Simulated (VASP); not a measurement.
# RbNaF2 (R-3m) in VASP: single point with r2SCAN

Aim: the single point of RbNaF2 with r2SCAN.

All numbers are computed with VASP 6.6.1; they aren't measurements. Logs are shortened: lines on timing, memory, paths and dates and some standing lists are left out, and cuts for length are marked.

## Step 1: The structure

The structure is trigonal, space group R-3m (No. 166). Conventional cell: a = 3.574 Å, b = 3.574 Å, c = 18.205 Å, α = 90.00°, β = 90.00°, γ = 120.00°. Na (site symmetry -3m) has 6 F at 2.40 Å as nearest neighbours. Rb (site symmetry -3m) has 6 F at 2.74 Å as nearest neighbours. Around F (site symmetry 3m) lie 3 Na at 2.40 Å and 3 Rb at 2.74 Å.

The cell was built by a generator and needn't be a form met in nature.

## Step 2: Single point, r2SCAN

Input file POSCAR:

```
RbNaF2
1.0
    1.7868266300      1.0316248359      6.0682659566
   -1.7868266300      1.0316248359      6.0682659566
    0.0000000000     -2.0632496717      6.0682659566
Na Rb F
1 1 2
Direct
    1.0000000000      0.0000000000      0.0000000000
    0.5000000000      0.5000000000      0.5000000000
    0.2654701797      0.2654701797      0.2654701797
    0.7345298203      0.7345298203      0.7345298203
```

Input file INCAR.step1:

```
SYSTEM = RbNaF2
PREC = Accurate
ENCUT = 520
ISMEAR = 0
SIGMA = 0.01
LREAL = .False.
LASPH = .True.
NELM = 100
NBANDS = 23
GGA = PE
ALGO = Normal
EDIFF = 1E-4
LWAVE = .True.
LCHARG = .False.
```

Input file INCAR.step2:

```
SYSTEM = RbNaF2
PREC = Accurate
ENCUT = 520
EDIFF = 1E-7
ISMEAR = 0
SIGMA = 0.01
LREAL = .False.
LASPH = .True.
NELM = 100
ALGO = Normal
ISIF = 2
LWAVE = .False.
LCHARG = .True.
METAGGA = R2SCAN
LMIXTAU = .True.
LELF = .True.
LVHAR = .True.
NBANDS = 23
ISTART = 1
```

Input file KPOINTS:

```
regular mesh
0
Gamma
  6 6 6
  0 0 0
```

Potentials or basis: VASP PAW PBE potentials, release 64 (Na_pv, Rb_sv, F).

On the command line:

```
> cat potpaw_PBE.64/Na_pv/POTCAR potpaw_PBE.64/Rb_sv/POTCAR potpaw_PBE.64/F/POTCAR > POTCAR
> cp INCAR.step1 INCAR
> mpirun -np 1 vasp_std > vasp.out
> cp INCAR.step2 INCAR
> mpirun -np 1 vasp_std > vasp.out
```

OUTCAR:

```text
SYSTEM = RbNaF2
   PREC = Accurate
   ENCUT = 520
   EDIFF = 1E-7
   ISMEAR = 0
   LREAL = .False.
   LASPH = .True.
   NELM = 100
   ISIF = 2
   METAGGA = R2SCAN
   ISTART = 1

 ion  position               nearest neighbor table
   1  0.000  0.000  0.000-   2 3.67   2 3.67   2 3.67   2 3.67   2 3.67   2 3.67
   2  0.500  0.500  0.500-   3 2.74   3 2.74   4 2.74   4 2.74   3 2.74   4 2.74   1 3.67   1 3.67
                             1 3.67   1 3.67   1 3.67   1 3.67
   3  0.265  0.265  0.265-   2 2.74   2 2.74   2 2.74
   4  0.735  0.735  0.735-   2 2.74   2 2.74   2 2.74

  LATTYP: Found a trigonal (rhomboedric) cell.
 ALAT       =     6.4094345248
 COS(alpha) =     0.8445626449

  Lattice vectors:

 A1 = (   1.7868266300,   1.0316248359,   6.0682659566)
 A2 = (  -1.7868266300,   1.0316248359,   6.0682659566)
 A3 = (   0.0000000000,  -2.0632496717,   6.0682659566)

Analysis of symmetry for initial positions (statically):
=====================================================================
 Subroutine PRICEL returns:
 Original cell was already a primitive cell.

 Routine SETGRP: Setting up the symmetry group for a
 trigonal (rhombohedral) supercell.

 Subroutine GETGRP returns: Found 12 space group operations
 (whereof 12 operations were pure point group operations)
 out of a pool of 12 trial point group operations.

The static configuration has the point symmetry D_3d.

Analysis of symmetry for dynamics (positions and initial velocities):
=====================================================================
 Subroutine PRICEL returns:
 Original cell was already a primitive cell.

 Routine SETGRP: Setting up the symmetry group for a
 trigonal (rhombohedral) supercell.

 Subroutine GETGRP returns: Found 12 space group operations
 (whereof 12 operations were pure point group operations)
 out of a pool of 12 trial point group operations.

The dynamic configuration has the point symmetry D_3d.

 Subroutine INISYM returns: Found 12 space group operations
 (whereof 12 operations are pure point group operations),
 and found     1 'primitive' translations
[... 91 lines left out ...]
   ISTART =      1    job   : 0-new  1-cont  2-samecut
   ICHARG =      0    charge: 1-file 2-atom 10-const
   ISPIN  =      1    spin polarized calculation?
   LNONCOLLINEAR =      F non collinear calculations
   LSORBIT =      F    spin-orbit coupling
   LASPH  =      T    aspherical Exc in radial PAW
   ENCUT  =  520.0 eV  38.22 Ry    6.18 a.u.  11.92 11.92 11.92*2*pi/ulx,y,z
   NELM   =    100;   NELMIN=  2; NELMDL=  0     # of ELM steps
   EDIFF  = 0.1E-06   stopping-criterion for ELM
   LREAL  =      F    real-space projection
   EDIFFG = 0.1E-05   stopping-criterion for IOM
   NSW    =      0    number of steps for IOM
   IBRION =     -1    ionic relax: 0-MD 1-quasi-New 2-CG
   NFREE  =      0    steps in history (QN), initial steepest desc. (CG)
   ISIF   =      2    stress and relaxation
   ISYM   =      2    0-nonsym 1-usesym 2-fastsym
   POTIM  = 0.5000    time-step for ionic-motion
   TEBEG  =    0.0;   TEEND  =   0.0 temperature during run
   PSTRESS=    0.0 pullay stress
   NELECT =      30.0000    total number of electrons
   NUPDOWN=      -1.0000    fix difference up-down
   EMIN   =  10.00;   EMAX   =-10.00  energy-range for DOS
   EFERMI =   0.00;   METHOD = LEGACY
   ISMEAR =     0;   SIGMA  =   0.01  broadening in eV -4-tet -1-fermi 0-gaus
   EFERMI_NEDOS =   21; number of points for ismear=-14 and -15
   IALGO  =     38    algorithm
   IMIX   =      4    mixing-type and parameters
     AMIX     =   0.40;   BMIX     =  1.00
     AMIX_MAG =   1.60;   BMIX_MAG =  1.00
  volume/ion in A,a.u.               =      16.78       113.23
  Fermi-wavevector in a.u.,A,eV,Ry     =   1.251724  2.365415 21.317783  1.566813
  Thomas-Fermi vector in A             =   2.385658
   LORBIT       =      0    0 simple, 1 ext, 2 COOP (PROOUT), +10 PAW based schemes
   METAGGA = R2SCAN    functional components
   LHFCALC =     F    Hartree Fock is set to
   AEXX    =    0.0000 exact exchange contribution
   IVDW    =     0    specifies the selected vdW correction
   LEPSILON=     F    determine dielectric tensor
   LRPA    =     F    only Hartree local field effects (RPA)
 non-spin polarized calculation
 Gauss-broadening in eV      SIGMA  =   0.01
  energy-cutoff  :      520.00
  volume of cell :       67.12
 maximum number of plane-waves:      1840
   NGX = 23   NGY = 23   NGZ = 23

 number of electron      29.9999987 magnetization

 Free energy of the ion-electron system (eV)
  ---------------------------------------------------
  ext. energy  EPLUGINS =         0.00000000
  ---------------------------------------------------
  free energy    TOTEN  =       -35.06433428 eV

  energy without entropy =      -35.06433428  energy(sigma->0) =      -35.06433428

 E-fermi :  -2.5108     XC(G=0):  -9.3380

 val. band max:       -2.5689418878   @ k =   0.0000   0.0000   0.0000
 cond. band min:       4.0262121156   @ k =   0.0000   0.0000   0.0000
 fundamental gap:      6.5951540034
 Fermi energy:        -2.5107541758

 k-point     1 :       0.0000    0.0000    0.0000
  band No.  band energies     occupation
      1     -26.7208      2.00000
      2     -22.9719      2.00000
      3     -22.6218      2.00000
      4     -22.4285      2.00000
      5     -22.4285      2.00000
      6     -22.1660      2.00000
[... 613 lines left out ...]
     22      12.7378      0.00000
     23      13.5524      0.00000

 [... further k-points ...]

------------------------ aborting loop because EDIFF is reached ----------------------------------------

  FORCE on cell =-STRESS in cart. coord.  units (eV):
  Direction    XX          YY          ZZ          XY          YZ          ZX
  --------------------------------------------------------------------------------------
  -------------------------------------------------------------------------------------
  Total       -0.0678839     -0.0678839     -0.0525789      0.0000000     -0.0000000      0.0000000
  in kB       -1.6205307     -1.6205307     -1.2551674      0.0000000     -0.0000000      0.0000000
  external PRESSURE =      -1.4987429 kB  Pullay stress =       0.0000000 kB

 VOLUME and BASIS-vectors are now :
 -----------------------------------------------------------------------------
  energy-cutoff  :      520.00
  volume of cell :       67.12
      direct lattice vectors                 reciprocal lattice vectors
     1.786826630  1.031624836  6.068265957     0.279825693  0.161557439  0.054930574
    -1.786826630  1.031624836  6.068265957    -0.279825693  0.161557439  0.054930574
     0.000000000 -2.063249672  6.068265957     0.000000000 -0.323114878  0.054930574

 POSITION                                       TOTAL-FORCE (eV/Angst)
 -----------------------------------------------------------------------------------
      0.00000      0.00000      0.00000         0.000000     -0.000000      0.000000
      0.00000      0.00000      9.10240        -0.000000     -0.000000      0.000000
      0.00000      0.00000      4.83283        -0.000000      0.000000      0.028032
      0.00000      0.00000     13.37197        -0.000000     -0.000000     -0.028032
 -----------------------------------------------------------------------------------
    total drift:                                0.000000      0.000000     -0.000000

  FREE ENERGIE OF THE ION-ELECTRON SYSTEM (eV)
  ---------------------------------------------------
  free  energy   TOTEN  =       -35.0643342817 eV

  energy  without entropy=      -35.0643342817  energy(sigma->0) =      -35.06433428
```

OUTCAR.step1:

```text
SYSTEM = RbNaF2
   PREC = Accurate
   ENCUT = 520
   ISMEAR = 0
   LREAL = .False.
   LASPH = .True.
[... 855 lines left out ...]
      0.00000      0.00000      9.10240         0.000000      0.000000     -0.000000
      0.00000      0.00000      4.83283        -0.000000     -0.000000     -0.040844
      0.00000      0.00000     13.37197        -0.000000      0.000000      0.040844
 -----------------------------------------------------------------------------------
    total drift:                                0.000000      0.000000     -0.000000

  FREE ENERGIE OF THE ION-ELECTRON SYSTEM (eV)
  ---------------------------------------------------
  free  energy   TOTEN  =       -16.3235338621 eV

  energy  without entropy=      -16.3235338621  energy(sigma->0) =      -16.32353386
```

Wall time 4.3 min (1 thread of Intel Xeon 6975P-C (Granite Rapids), shared host); peak memory 0.38 GiB.

What came out:

```yaml
Free_energy: -35.0643 eV
Pressure: -0.1 GPa
Largest_force: 0.028 eV/Å
Band_gap_on_the_k_mesh: 6.60 eV, direct
```

Forces on the atoms (eV/Å):
```
Na   0.000  0.000  0.000
Rb   0.000  0.000  0.000
F    0.000  0.000  0.028
F    0.000  0.000 -0.028
```

Caveat: the PAW data sets were made with another functional, which shifts forces and pressure a little. A k mesh can miss the band edges.
